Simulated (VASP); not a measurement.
# Si (P1) in VASP: further runs, part 2 of 2

VASP 6.6.1.

### Step 5. Single point, PBE

INCAR

```
PREC     = Accurate       # precision mode
ENCUT    = 520            # plane-wave cutoff, eV
EDIFF    = 1E-6           # SCF threshold, eV
ISMEAR   = -1             # smearing method
SIGMA    = 0.3            # smearing width, eV
LREAL    = Auto         
LASPH    = True           # aspherical terms in the spheres
NELM     = 100            # most SCF steps
ALGO     = Normal         # electronic algorithm
ISIF     = 2              # what is computed and relaxed
LWAVE    = False          # write WAVECAR
LCHARG   = False          # write CHGCAR
GGA      = PE             # functional
NBANDS   = 46             # bands
```

KPOINTS

```
regular mesh
0
Gamma
  2 2 2
```

POSCAR

```
Si
1.0
    0.0000000000      5.6052810000      5.6052810000
    5.6052810000      0.0000000000      5.6052810000
    5.6052810000      5.6052810000      0.0000000000
Si
16
Direct
    0.0356003562     -0.0002765249     -0.0098746165
    0.0771504586      0.1322592034      0.1614281247
   -0.1862796887      0.0532265911      0.5687582835
    0.1674313919      0.0913959532      0.5642357627
   -0.0255205760      0.5499724278     -0.0573477048
    0.1194320142      0.6447045206      0.0825739156
    0.0634580140      0.4545534827      0.4454013991
    0.0835729734      0.6570143406      0.6183543697
    0.4779778213     -0.0385172483      0.0032826187
    0.6318951717      0.1240526568      0.0511749545
    0.5593385952      0.1159709924      0.4062329792
    0.3761363614      0.1989463151      0.6884311420
    0.4982979444      0.4814745238     -0.0996381805
    0.5867680853      0.5377964102      0.0989602484
    0.4333145832      0.6268820421      0.4094977576
    0.6980649141      0.5755911256      0.5042120101
```

Potentials or basis: VASP PAW PBE potentials, release 64 (Si).

The run is started by

```bash
$ cat potpaw_PBE.64/Si/POTCAR > POTCAR
$ mpirun -np 1 vasp_std > vasp.out
```

OUTCAR:

```text
PREC = Accurate
   ENCUT = 520
   EDIFF = 1E-6
   ISMEAR = -1
   LREAL = Auto
   LASPH = True
   NELM = 100
   ISIF = 2
   GGA = PE

 ion  position               nearest neighbor table
   1  0.036  1.000  0.990-   2 2.30   6 2.34  10 2.69   4 2.79  12 3.09
   2  0.077  0.132  0.161-   1 2.30   9 2.63   5 2.76   3 2.78
   3  0.814  0.053  0.569-  11 2.63   8 2.74   2 2.78  12 2.84   4 2.95   9 3.12
   4  0.167  0.091  0.564-   7 2.35  11 2.78   1 2.79  12 2.88   3 2.95
   5  0.974  0.550  0.943-   8 2.10   6 2.47  14 2.71   2 2.76
   6  0.119  0.645  0.083-   1 2.34   7 2.41   5 2.47  13 2.53
   7  0.063  0.455  0.445-   4 2.35   6 2.41  16 2.42   8 2.68  12 3.13
   8  0.084  0.657  0.618-   5 2.10  15 2.37   7 2.68   3 2.74  12 3.12
   9  0.478  0.961  0.003-  10 2.41  12 2.49   2 2.63  14 2.79  15 2.96   3 3.12
  10  0.632  0.124  0.051-  13 2.34   9 2.41  11 2.55   1 2.69
  11  0.559  0.116  0.406-  12 2.19  10 2.55   3 2.63   4 2.78  14 3.04
  12  0.376  0.199  0.688-  11 2.19   9 2.49   3 2.84   4 2.88   1 3.09  15 3.10   8 3.12   7 3.13

  13  0.498  0.481  0.900-  14 2.30  10 2.34   6 2.53  16 2.61
  14  0.587  0.538  0.099-  13 2.30  15 2.43   5 2.71   9 2.79  11 3.04
  15  0.433  0.627  0.409-  16 2.36   8 2.37  14 2.43   9 2.96  12 3.10
  16  0.698  0.576  0.504-  15 2.36   7 2.42  13 2.61

  LATTYP: Found a face centered cubic cell.
 ALAT       =    11.2105620000

  Lattice vectors:

 A1 = (   0.0000000000,   5.6052810000,   5.6052810000)
 A2 = (   5.6052810000,   0.0000000000,   5.6052810000)
 A3 = (   5.6052810000,   5.6052810000,   0.0000000000)

Analysis of symmetry for initial positions (statically):
=====================================================================
 Subroutine PRICEL returns:
 Original cell was already a primitive cell.

 Routine SETGRP: Setting up the symmetry group for a
[... 152 lines left out ...]
  volume/ion in A,a.u.               =      22.01       148.56
  Fermi-wavevector in a.u.,A,eV,Ry     =   0.927244  1.752237 11.698040  0.859782
  Thomas-Fermi vector in A             =   2.053293
   LORBIT       =      0    0 simple, 1 ext, 2 COOP (PROOUT), +10 PAW based schemes
   GGA     = PE    functional components
   LHFCALC =     F    Hartree Fock is set to
   AEXX    =    0.0000 exact exchange contribution
   IVDW    =     0    specifies the selected vdW correction
   LEPSILON=     F    determine dielectric tensor
   LRPA    =     F    only Hartree local field effects (RPA)
 non-spin polarized calculation
  energy-cutoff  :      520.00
  volume of cell :      352.23
 maximum number of plane-waves:      9528
 NGX is ok and might be reduce to    60
   NGX = 29   NGY = 29   NGZ = 29

 number of electron      63.9999999 magnetization

 Free energy of the ion-electron system (eV)
  ---------------------------------------------------
  ext. energy  EPLUGINS =         0.00000000
  ---------------------------------------------------
  free energy    TOTEN  =       -77.07077079 eV

  energy without entropy =      -74.89540981  energy(sigma->0) =      -75.98309030

 E-fermi :   5.0968     XC(G=0):  -9.2103

 val. band max:        5.0668364784   @ k =   0.0000   0.0000   0.0000
 cond. band min:       5.1323437165   @ k =   0.5000   0.5000   0.5000
 fundamental gap:      0.0655072381
 Fermi energy:         5.0968326498

 k-point     1 :       0.0000    0.0000    0.0000
  band No.  band energies     occupation
      1      -6.5326      2.00000
      2      -4.6560      2.00000
      3      -4.4666      2.00000
      4      -4.2086      2.00000
      5      -4.1216      2.00000
      6      -3.3805      2.00000
[... 365 lines left out ...]
     43       7.9862      0.00013
     44       8.4846      0.00002
 [bands above 44 left out]

------------------------ aborting loop because EDIFF is reached ----------------------------------------

  FORCE on cell =-STRESS in cart. coord.  units (eV):
  Direction    XX          YY          ZZ          XY          YZ          ZX
  --------------------------------------------------------------------------------------
  -------------------------------------------------------------------------------------
  Total      -10.3943999    -11.6229309    -13.4494762      3.2081381     -3.2193108     -0.4272233
  in kB      -47.2811290    -52.8693625    -61.1777908     14.5928956    -14.6437168     -1.9433156
  external PRESSURE =     -53.7760941 kB  Pullay stress =       0.0000000 kB

 VOLUME and BASIS-vectors are now :
 -----------------------------------------------------------------------------
  energy-cutoff  :      520.00
  volume of cell :      352.23
      direct lattice vectors                 reciprocal lattice vectors
     0.000000000  5.605281000  5.605281000    -0.089201594  0.089201594  0.089201594
     5.605281000  0.000000000  5.605281000     0.089201594 -0.089201594  0.089201594
     5.605281000  5.605281000  0.000000000     0.089201594  0.089201594 -0.089201594

 POSITION                                       TOTAL-FORCE (eV/Angst)
 -----------------------------------------------------------------------------------
     11.15366      5.74948      5.80328        -0.485401     -1.856622     -0.186450
      1.64620      1.33730      1.17380         0.764051      0.135653      0.671754
      3.48640      7.74918      4.85948        -1.085574      0.055432      0.463665
      3.67500      4.10120      1.45080         0.377951      0.870591     -0.253789
      8.36658     10.74606      8.54498         1.945352      2.602657     -3.310921
      4.07660      1.13230      4.28320        -1.122465      0.273094     -0.217754
[... 8 lines left out ...]
      5.80920      4.72420      5.94270        -0.609164     -0.204133      0.160769
      6.05260      6.73910      7.13920         1.018391      0.435950     -0.941034
 -----------------------------------------------------------------------------------
    total drift:                               -0.002094     -0.004024     -0.002025

  FREE ENERGIE OF THE ION-ELECTRON SYSTEM (eV)
  ---------------------------------------------------
  free  energy   TOTEN  =       -77.0707707867 eV

  energy  without entropy=      -74.8954098069  energy(sigma->0) =      -75.98309030
```

OSZICAR:

```text
N       E                     dE             d eps       ncg     rms          rms(c)
DAV:   1     0.147548696224E+03    0.14755E+03   -0.23586E+04   736   0.113E+03
DAV:   2    -0.642655666998E+02   -0.21181E+03   -0.20002E+03   886   0.161E+02
DAV:   3    -0.778094676312E+02   -0.13544E+02   -0.13056E+02   936   0.357E+01
DAV:   4    -0.781541903347E+02   -0.34472E+00   -0.34148E+00   912   0.678E+00
DAV:   5    -0.781637021898E+02   -0.95119E-02   -0.95020E-02   928   0.109E+00    0.109E+01
DAV:   6    -0.772878439180E+02    0.87586E+00   -0.11848E+00   880   0.349E+00    0.630E+00
DAV:   7    -0.770699328379E+02    0.21791E+00   -0.99457E-01   888   0.299E+00    0.158E+00
DAV:   8    -0.770713554642E+02   -0.14226E-02   -0.10465E-01   898   0.112E+00    0.627E-01
DAV:   9    -0.770701582943E+02    0.11972E-02   -0.90090E-03   912   0.343E-01    0.305E-01
DAV:  10    -0.770706046520E+02   -0.44636E-03   -0.28274E-03   856   0.173E-01    0.108E-01
DAV:  11    -0.770707310901E+02   -0.12644E-03   -0.32280E-04   848   0.654E-02    0.403E-02
DAV:  12    -0.770707616392E+02   -0.30549E-04   -0.37731E-05   864   0.220E-02    0.167E-02
DAV:  13    -0.770707701030E+02   -0.84638E-05   -0.10239E-05   840   0.115E-02    0.447E-03
DAV:  14    -0.770707707867E+02   -0.68373E-06   -0.78585E-07   564   0.321E-03
   1 F= -.77070771E+02 E0= -.75983090E+02  d E =-.217536E+01
```

Run time: 2.8 min. Hardware: 1 thread of Intel Xeon Platinum 8259CL at 2.50GHz (Skylake/Cascade Lake), shared host; peak memory 0.47 GiB.

Results:

```
Free energy            : -77.0708 eV
Pressure               : -5.4 GPa
Largest force          : 4.639 eV/Å
Band gap on the k mesh : zero (band 32 reaches 5.36 eV, above the bottom of band 33 at 5.06 eV)
```

Forces on the atoms (eV/Å):
```
Si  -0.485 -1.857 -0.186
Si   0.764  0.136  0.672
Si  -1.086  0.055  0.464
Si   0.378  0.871 -0.254
Si   1.945  2.603 -3.311
Si  -1.122  0.273 -0.218
Si   0.989 -0.345  0.610
Si  -2.311 -2.854  1.538
Si   0.178 -0.082 -0.628
Si  -0.130  1.186  0.208
Si  -2.119 -0.665  0.630
Si   1.852  0.400 -0.561
Si  -0.163 -1.108  0.300
Si   0.902  1.155  1.516
Si  -0.609 -0.204  0.161
Si   1.018  0.436 -0.941
```

Caveat: the k points lie up to 0.49 Å⁻¹ apart; forces of over 1 eV/Å act on the atoms, so gaps and moduli don't describe the material at rest.
